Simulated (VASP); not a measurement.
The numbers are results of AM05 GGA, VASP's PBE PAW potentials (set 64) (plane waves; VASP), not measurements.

VASP input:

### POSCAR
```
PbO2
1
    5.0087742627    -0.0000000000     0.0000000000
   -0.0000000000     5.0087742627     0.0000000000
    0.0000000000     0.0000000000     3.4114981898
Pb O
2 4
Direct
  0.0000000000   0.0000000000   0.0000000000
  0.5000000000   0.5000000000   0.5000000000
  0.3077263562   0.3077263562   0.0000000000
  0.8077263562   0.1922736438   0.5000000000
  0.1922736438   0.8077263562   0.5000000000
  0.6922736438   0.6922736438   1.0000000000
```

### INCAR
```
# general
SYSTEM   =  PbO2
PREC     =  Accurate
ENCUT    =  520
LREAL    =  .False.
LASPH    =  .True.
ICHARG   =  11

# electronic loop
EDIFF    =  1E-7
NELM     =  100
ALGO     =  Normal
LMAXMIX  =  4

# smearing
ISMEAR   =  0
SIGMA    =  0.05

# functional
GGA      =  AM

# output
LWAVE    =  .False.
LCHARG   =  .False.
LORBIT   =  11
```

**KPOINTS**
```
k-points along high-symmetry lines
10
Line-mode
Reciprocal
  0.000000   0.000000   0.000000 ! GAMMA
  0.000000   0.500000   0.000000 ! X

  0.000000   0.500000   0.000000 ! X
  0.500000   0.500000   0.000000 ! M

  0.500000   0.500000   0.000000 ! M
  0.000000   0.000000   0.000000 ! GAMMA

  0.000000   0.000000   0.000000 ! GAMMA
  0.000000   0.000000   0.500000 ! Z

  0.000000   0.000000   0.500000 ! Z
  0.000000   0.500000   0.500000 ! R

  0.000000   0.500000   0.500000 ! R
  0.500000   0.500000   0.500000 ! A

  0.500000   0.500000   0.500000 ! A
  0.000000   0.000000   0.500000 ! Z

  0.000000   0.500000   0.000000 ! X
  0.000000   0.500000   0.500000 ! R

  0.500000   0.500000   0.000000 ! M
  0.500000   0.500000   0.500000 ! A
```

POTCAR, in this order: Pb_d O (PBE.64 set). Program: vasp_std. Read from the step before: CHGCAR.

Output

### OSZICAR
```
       N       E                     dE             d eps       ncg     rms          rms(c)
DAV:   1     0.669485185381E+03    0.66949E+03   -0.26543E+04  5587   0.206E+03
DAV:   2     0.600516733235E+02   -0.60943E+03   -0.59027E+03  6049   0.556E+02
DAV:   3    -0.281835957062E+02   -0.88235E+02   -0.86334E+02  7088   0.227E+02
DAV:   4    -0.323530037668E+02   -0.41694E+01   -0.41486E+01  6605   0.516E+01
DAV:   5    -0.325441063326E+02   -0.19110E+00   -0.19105E+00  7727   0.108E+01
DAV:   6    -0.325494536571E+02   -0.53473E-02   -0.53472E-02  7229   0.167E+00
DAV:   7    -0.325496332031E+02   -0.17955E-03   -0.17954E-03  7941   0.257E-01
DAV:   8    -0.325496345202E+02   -0.13171E-05   -0.13173E-05  7295   0.259E-02
DAV:   9    -0.325496345493E+02   -0.29146E-07   -0.28892E-07  5784   0.388E-03
   1 F= -.32549635E+02 E0= -.32548890E+02  d E =-.148825E-02
```

### OUTCAR
```
 val. band max:        4.0661633907   @ k =   0.1111   0.1111   0.0000

 cond. band min:       4.0791632527   @ k =   0.0000   0.0000   0.1111



 k-point     1 :       0.0000    0.0000    0.0000
  band No.  band energies     occupation
      1     -14.0755      2.00000
      2     -13.9963      2.00000
      3     -12.2887      2.00000
      4     -12.2887      2.00000
      5     -11.4766      2.00000
      6     -11.2916      2.00000
      7     -11.2560      2.00000
      8     -11.2560      2.00000
      9     -11.0838      2.00000
     10     -10.9775      2.00000
     11     -10.9418      2.00000
     12     -10.9084      2.00000
     13     -10.9084      2.00000
     14      -8.8054      2.00000
     15      -4.0420      2.00000
     16       0.7087      2.00000
     17       0.7624      2.00000
     18       0.7624      2.00000
     19       2.0150      2.00000
     20       2.0377      2.00000
     21       2.2699      2.00000
     22       3.3876      2.00000
     23       3.4401      2.00000
     24       3.4401      2.00000
     25       3.4722      2.00000
     26       3.4722      2.00000
     27       4.1578      0.01181
     28       8.1899      0.00000
     29       9.8727      0.00000
     30       9.8727      0.00000
     31      13.7099      0.00000

 k-point     2 :       0.0000    0.0556    0.0000
  band No.  band energies     occupation
      1     -14.0676      2.00000
      2     -13.9911      2.00000
      3     -12.3306      2.00000
      4     -12.3080      2.00000
      5     -11.4311      2.00000
      6     -11.2853      2.00000
      7     -11.2556      2.00000
      8     -11.2556      2.00000
      9     -11.0825      2.00000
     10     -10.9725      2.00000
     11     -10.9427      2.00000
     12     -10.9090      2.00000
     13     -10.9090      2.00000
     14      -8.8169      2.00000
     15      -4.0233      2.00000
     16       0.6280      2.00000
     17       0.7196      2.00000
     18       0.7779      2.00000
...
```

The density is held fixed in this step, so its total energy and stress have no physical meaning. Unless said otherwise, spin-orbit coupling is left out, though it shifts the bands of the heavy elements here.

The compound is PbO2 in the rutile structure. It was relaxed first. At this level it comes out as a metal, so the valence and conduction band edges printed above don't mark a real gap.
